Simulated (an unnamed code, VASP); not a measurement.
# LiMgF3: VASP beside the unnamed code

One calculation is typed for both programs; each brings its own data sets. How far apart do they land? The cell is generated by rule, not measured, and may not be a known phase. The cell is taken from a series of runs on this material, whose earlier steps may have relaxed, scaled, displaced or heated it; both programs get it as it stands.

Calculated with the unnamed code; plane waves, with VASP 6.6.1 beside it; PBEsol.

The structure was built from a prototype and need not be the compound's stable phase.

### Step 1. The starting structure

The structure is cubic, space group Pm-3m (No. 221). Conventional cell: a = 3.581 Å, b = 3.581 Å, c = 3.581 Å, α = 90.00°, β = 90.00°, γ = 90.00°. Nearest to Mg lie 12 F at 2.53 Å. Li has 6 F at 1.79 Å nearest. F has 2 Li at 1.79 Å and 4 Mg at 2.53 Å nearest. Farther neighbours and most contacts between anions are not listed.

As a file:

```cif
data_structure
_symmetry_space_group_name_H-M 'P 1'
_symmetry_Int_Tables_number 1
_cell_length_a 3.5810
_cell_length_b 3.5810
_cell_length_c 3.5810
_cell_angle_alpha 90.000
_cell_angle_beta 90.000
_cell_angle_gamma 90.000
_cell_volume 45.92
loop_
_atom_site_label
_atom_site_type_symbol
_atom_site_fract_x
_atom_site_fract_y
_atom_site_fract_z
_atom_site_occupancy
Mg1 Mg 0.00000 0.00000 0.00000 1
Li2 Li 0.50000 0.50000 0.50000 1
F3 F 0.00000 0.50000 0.50000 1
F4 F 0.50000 0.50000 0.00000 1
F5 F 0.50000 0.00000 0.50000 1
```

### Step 2. The unnamed code: zone-centre phonons, PBEsol

The unnamed code runs on its default PAW (the set named soft_2) files.

Second derivatives magnify differences that forces hide, and they need a tight electronic threshold.

Contents of input.yaml:

```yaml
crystal:
  lattice:
    - [3.5809645263, 0.0, 0.0]
    - [0.0, 3.5809645263, 0.0]
    - [0.0, 0.0, 3.5809645263]
  atoms:
    - { symbol: Mg, position: [0.0, 0.0, 0.0] }
    - { symbol: Li, position: [0.5, 0.5, 0.5] }
    - { symbol: F, position: [0.0, 0.5, 0.5] }
    - { symbol: F, position: [0.5, 0.5, 0.0] }
    - { symbol: F, position: [0.5, 0.0, 0.5] }
kpoints:
  mp_grid: { grid: [8, 8, 8] }
hamiltonian:
  xc: pbesol
scf:
  occupations: { method: fixed }
output:
  eigenvalues: true
phonons:
  method: dfpt
  dielectric: true
  rigid_motions: translations
  raman: true
```

Command:

```
dft run input.yaml --threads 4 --pin off --max-ram 7168MiB --backend cpu --events-out ev --progress --plain --runs-dir out
```

Numbers of over 12 decimals in the logs are rounded to 6 here.

The log of the run:

```text
Engine: dft, aarch64-unknown-linux-gnu
Pseudopotentials: kind: paw
Pseudopotential: Mg, paw, valence charge 10, recommended cutoff 420 eV (normal), Mg.paw
Pseudopotential: Li, paw, valence charge 3, recommended cutoff 420 eV (normal), Li.paw
Pseudopotential: F, paw, valence charge 7, recommended cutoff 420 eV (normal), F.paw
Functional definition: PBEsol
  exchange = pbesol_x
  correlation = pbesol_c
Crystal: 5 atoms, lattice volume = 45.920 Å³
Basis set: ecut = 420 eV, 895 PW (Γ), exchange–correlation on 48×48×48 points (8 copies of the dense FFT grid, shifted against one another)
Bands: 22, of which v1, the nominal top of the filled ones, is band 17 counted from 1 (16 counted from 0)
Symmetry: 48 space group operations
k-points: 170 of 512 (irreducible under 2 space group operations, time reversal used)
Non-local potential: Mg, projectors of the file, l = 0: 3, l = 1: 2, l = 2: 1
Non-local potential: Li, projectors of the file, l = 0: 3, l = 1: 2, l = 2: 1
Non-local potential: F, projectors of the file, l = 0: 2, l = 1: 2, l = 2: 1
PAW form: soft (Blöchl's): semilocal exchange-correlation on the pseudo side does not see the compensation charge
PAW frozen core: Mg, regenerated for the run's functional, and the local potential with it (the file was generated under x = pbe(κ = 0.804, μ = 0.219515), c = pbe(β = 0.066725))
PAW frozen core: F, regenerated for the run's functional, and the local potential with it (the file was generated under x = pbe(κ = 0.804, μ = 0.219515), c = pbe(β = 0.066725))
PAW one-centre angular grid: Mg, 110 points (default); XC on 64 Gauss nodes
PAW one-centre angular grid: Li, 110 points (default); XC on 64 Gauss nodes
PAW one-centre angular grid: F, 110 points (default); XC on 64 Gauss nodes
Initial density: superposition of atomic densities (neutral atoms: chi_scale 0, normalization atom), corrected by the library's trained network
Initial wavefunctions: pseudopotential atomic-orbital guess
Functional: x = pbesol(κ = 0.804, μ = 0.123457), c = pbesol(β = 0.046)
SCF iter   1: F=—  HF=-4521.924048 eV  |F-HF|=—  |Δ(HF+E_count)|=         —  Δρ=1.71e-2  dr2=8.21e-2  ethr=1.77e-3  ⟨swp⟩=4.5  Hψ=15295  notcnv=0  defer=453
preconditioner: auto → Resta (q_TF=auto, 2.595 Å⁻¹)  ε∞=3.3  [insulator: Δε(μ)=3.525 eV  Ē_g=17.590 eV  n_scr=18 (ndim 8)  ℏωp=26.8 eV  f_vac=0.000  ε∞_Penn≈3.3]
SCF iter   2: F=—  HF=-4521.898291 eV  |F-HF|=—  |Δ(HF+E_count)|=   2.58e-2  Δρ=2.92e-3  dr2=1.37e-3  ethr=2.42e-4  ⟨swp⟩=2.2  Hψ=7184  notcnv=0  defer=482
SCF iter   3: F=—  HF=-4521.898166 eV  |F-HF|=—  |Δ(HF+E_count)|=   1.25e-4  Δρ=1.39e-3  dr2=5.29e-4  ethr=4.03e-6  ⟨swp⟩=2.0  Hψ=6137  notcnv=0  defer=493
SCF iter   4: F=—  HF=-4521.898188 eV  |F-HF|=—  |Δ(HF+E_count)|=   2.27e-5  Δρ=6.23e-4  dr2=1.17e-4  ethr=1.55e-6  ⟨swp⟩=2.0  Hψ=3927  notcnv=0  defer=493
SCF iter   5: F=—  HF=-4521.898171 eV  |F-HF|=—  |Δ(HF+E_count)|=   1.68e-5  Δρ=1.32e-4  dr2=7.25e-6  ethr=3.45e-7  ⟨swp⟩=2.9  Hψ=6868  notcnv=0  defer=170
SCF iter   6: F=—  HF=-4521.898171 eV  |F-HF|=—  |Δ(HF+E_count)|=   3.39e-7  Δρ=1.53e-5  dr2=1.39e-7  ethr=2.13e-8  ⟨swp⟩=2.0  Hψ=5076  notcnv=0  defer=170
SCF iter   7: F=—  HF=-4521.898171 eV  |F-HF|=—  |Δ(HF+E_count)|=   1.98e-7  Δρ=2.40e-6  dr2=1.95e-9  ethr=4.10e-10  ⟨swp⟩=2.1  Hψ=5807  notcnv=0  defer=170
SCF iter   8: F=-4521.898171 eV  HF=-4521.898171 eV  |F-HF|=2.00e-11  |Δ(HF+E_count)|=  4.17e-10  Δρ=2.37e-7  dr2=1.68e-11  ethr=1.00e-12  ⟨swp⟩=9.1  Hψ=23068  notcnv=0
SCF 1 converged in 8 iterations: F = -4521.898171 eV  dr2 = 1.68e-11
  greatest PAW one-centre occupation: 1.001 electrons in one spin orbital (limit 2), on the Li atom at site 1 (counted from 0), in its partial waves of l = 0
DFPT response loops at Γ: preconditioner auto → none (the input reference at scf.mixing.eps_inf says where Resta's filter doesn't serve); β = 0.50; Broyden in place of MSR1
── the response to a field inside a basis, on 8×8×8 k-points: an SCF that follows is theirs, and a resumed run solves both again ──
Bands: 18, of which v1, the nominal top of the filled ones, is band 17 counted from 1 (16 counted from 0)
k-points: 20 of 512
Initial density: handed on by an earlier stage of this run
Initial wavefunctions: pseudopotential atomic-orbital guess (no wavefunctions were taken with the density)
Eigensolver: Dense (20 Hₖ)
SCF iter   1: F=—  HF=-4521.897093 eV  |F-HF|=—  |Δ(HF+E_count)|=         —  Δρ=8.56e-4  dr2=5.72e-5  ethr=1.00e-1
preconditioner: auto → Resta (q_TF=auto, 2.595 Å⁻¹)  ε∞=5.2  [insulator: Δε(μ)=4.078 eV  Ē_g=13.130 eV  n_scr=18 (ndim 8)  ℏωp=26.8 eV  f_vac=0.000  ε∞_Penn≈5.2]
SCF iter   2: F=—  HF=-4521.897081 eV  |F-HF|=—  |Δ(HF+E_count)|=   1.20e-5  Δρ=3.32e-4  dr2=1.27e-5  ethr=1.68e-7
SCF iter   3: F=—  HF=-4521.897082 eV  |F-HF|=—  |Δ(HF+E_count)|=   2.86e-7  Δρ=1.39e-4  dr2=1.91e-6  ethr=3.74e-8
SCF iter   4: F=—  HF=-4521.897082 eV  |F-HF|=—  |Δ(HF+E_count)|=   5.23e-8  Δρ=6.01e-6  dr2=1.46e-8  ethr=5.63e-9
SCF iter   5: F=—  HF=-4521.897082 eV  |F-HF|=—  |Δ(HF+E_count)|=   2.91e-9  Δρ=1.17e-6  dr2=1.10e-9  ethr=4.30e-11
SCF iter   6: F=-4521.897082 eV  HF=-4521.897082 eV  |F-HF|=1.00e-11  |Δ(HF+E_count)|=  3.61e-10  Δρ=3.12e-7  dr2=5.37e-11  ethr=3.22e-12
SCF 1 converged in 6 iterations: F = -4521.897082 eV  dr2 = 5.37e-11
DFPT response loops at Γ: mixed as the last ones told, above
DFPT response loops at Γ: mixed as the last ones told, above
DFPT response loops at Γ: mixed as the last ones told, above
SCF converged after 8 iterations
Free energy (F): -4521.898171 eV
Harris-Foulkes:  -4521.898171 eV  (|F-HF|=2.00e-11)
Internal energy: -4521.898171 eV  (E = F + TS)
E sigma→0 (E₀):  -4521.898171 eV
Fermi energy:    3.694135 eV
--- Per-component energies (eV) ---
  E_band       = -496.135023
  E_kinetic    = 722.198486
  E_local      = -2994.832034  (includes V_loc(G=0)·N_el)
  E_nonlocal   = 284.510560
  E_hartree    = 1044.964823
  E_xc         = -277.384290
  E_vxc        = -358.205417  (∫ρ·V_xc dr)
  E_paw        = -883.879242  (= ΣΔE_a)
  E_vpaw       = -239.742380  (= ΣTr[D̂ρ^β])
  E_aug_tail   = 0.006183  (compensation charges beyond the density's cutoff)
  E_ewald      = -2417.668847
  E_core_change = 0.186190  (= ΣΔE_core)
  E_smearing   = -0.000000  (= −TS)
  E_closure    = 0.000000  (closes the sum)
  Σ components = -4521.898171   (vs F -4521.898171, Δ=0.00e0)
--- Band table (eV; the first three rows and the last of 170) ---
  k-point 0: bands = [... 13 lower, 2.7011, 3.4348, 3.4348, 3.4348, 7.4334, 16.0539, 16.0539, 18.4144, ... 1 higher]
  k-point 1: bands = [... 13 lower, 2.6488, 3.2149, 3.3856, 3.3856, 7.8255, 15.4801, 16.3140, 18.1769, ... 1 higher]
  k-point 2: bands = [... 13 lower, 2.4707, 2.7790, 3.2950, 3.2950, 8.7767, 14.3268, 16.9776, 17.7296, ... 1 higher]
  k-point 169: bands = [... 13 lower, 3.5203, 3.6941, 3.6941, 3.6941, 10.2566, 15.9847, 15.9847, 15.9847, ... 1 higher]
--- Phonons (Γ-DFPT): 4 representative perturbations + reference, on 170 of 512 k-points (Σ response iterations 14) ---
  k mesh reduced under 2 symmetry operations, with k and −k counted as one. Each operation leaves every solved perturbation unchanged. A smaller set is not considered because the run solves the response to a homogeneous field
  ASR residual: 1.080e-3 → 0.000e0 eV/Å²; symmetrization residual: 2.546e-6 eV/Å²
  ASR residual per site (eV/Å²): 1.72e-5 1.08e-3 1.03e-3 1.03e-3 1.03e-3
  Γ frequencies (cm⁻¹): -227.61 -227.61 -227.61 -101.96 -101.96 -101.96 0.00 0.00 0.00 387.50 387.50 387.50 682.80 682.80 682.80
  ε∞ (high-frequency dielectric tensor):
        2.431728     0.000000     0.000000
       -0.000000     2.431728     0.000000
        0.000000     0.000000     2.431728
  softest optical mode at Γ: -227.61 cm⁻¹; the repairs (sum rule, projections) moved no ω² at Γ by more than (6.62 cm⁻¹)²
  Born effective charges Z* (e; rows j = field, columns β = displacement):
    site 0:
         2.42128    0.00000   -0.00000
         0.00000    2.42128    0.00000
         0.00000   -0.00000    2.42128
    site 1:
         0.93817    0.00000   -0.00000
         0.00000    0.93817    0.00000
         0.00000   -0.00000    0.93817
    site 2:
        -1.05739    0.00000   -0.00000
        -0.00000   -1.15103    0.00000
         0.00000    0.00000   -1.15103
    site 3:
        -1.15103   -0.00000    0.00000
         0.00000   -1.15103    0.00000
         0.00000   -0.00000   -1.05739
    site 4:
        -1.15103   -0.00000   -0.00000
         0.00000   -1.05739    0.00000
         0.00000   -0.00000   -1.15103
  Z* charge neutrality: 2.554e-6 e pre-enforcement
  k-mesh period / interband length: 28.6 Å / 1.22 Å = 23.55 at k = (0.0000, 0.0000, 0.0000), direct gap 3.999 eV — 14 or more, which is no proof of convergence
  Raman tensors (in the event stream and the table raman_tensors.tsv): an entry may err by 3.2e-4 Å², one of the second-order susceptibility by 1.1e-19 pm/V (basis, points and sum rule); their sum over the sites missed zero by 2.189e-21 Å² ahead of its enforcement
  optical modes at Γ without the LO–TO term, one row a degenerate level:
      ω (cm⁻¹)  modes    IR ((D/Å)²/amu)  static Raman (Å⁴/amu)  depolarisation
       -227.61      3            27.7291                 0.0000               —
       -101.96      3             0.0000                 0.0000               —
        387.50      3             1.1026                 0.0000               —
        682.80      3            10.3672                 0.0000               —
  optical modes at Γ + LO–TO along q̂ = [1.0000, 0.0000, 0.0000]:
      ω (cm⁻¹)  modes    IR ((D/Å)²/amu)  static Raman (Å⁴/amu)  depolarisation
       -227.61      2            18.4860                 0.0000               —
       -101.96      3             0.0000                 0.0000               —
        292.97      1             4.5638                 0.0000               —
        387.50      2             0.7350                 0.0000               —
        408.79      1             1.8140                 0.0000               —
        682.80      2             6.9115                 0.0000               —
        749.13      1             6.6885                 0.0000               —
  optical modes at Γ + LO–TO along q̂ = [0.0000, 1.0000, 0.0000]:
      ω (cm⁻¹)  modes    IR ((D/Å)²/amu)  static Raman (Å⁴/amu)  depolarisation
       -227.61      2            18.4860                 0.0000               —
       -101.96      3             0.0000                 0.0000               —
        292.97      1             4.5638                 0.0000               —
        387.50      2             0.7350                 0.0000               —
        408.79      1             1.8140                 0.0000               —
        682.80      2             6.9115                 0.0000               —
        749.13      1             6.6885                 0.0000               —
  optical modes at Γ + LO–TO along q̂ = [0.0000, 0.0000, 1.0000]:
      ω (cm⁻¹)  modes    IR ((D/Å)²/amu)  static Raman (Å⁴/amu)  depolarisation
       -227.61      2            18.4860                 0.0000               —
       -101.96      3             0.0000                 0.0000               —
        292.97      1             4.5638                 0.0000               —
        387.50      2             0.7350                 0.0000               —
        408.79      1             1.8140                 0.0000               —
        682.80      2             6.9115                 0.0000               —
        749.13      1             6.6885                 0.0000               —
```

Run time: 2.4 min. Hardware: 4 threads of Arm Neoverse N1, shared host.

Reading the cycles: dr2 is the Hartree energy of the density residual (eV), the measure of convergence; HF is the Harris–Foulkes estimate of the energy, which meets the free energy F at convergence.

(Continued in part 2 of 3.)

[Lines on the potential files, build, host, timing and source positions are cut from VASP's logs without a mark.]

[Logs are printed without paths, hosts, clocks, repeated set-up lines and the standing remarks that a program may print on its own settings, such as how far it seeks lower states.]

[Hosts, paths, dates, database ids (printed as entryN), source tags and the programs' standing remarks are cut or masked in the printed files.]

[VASP runs that did not converge can be left out without a line of their own.]
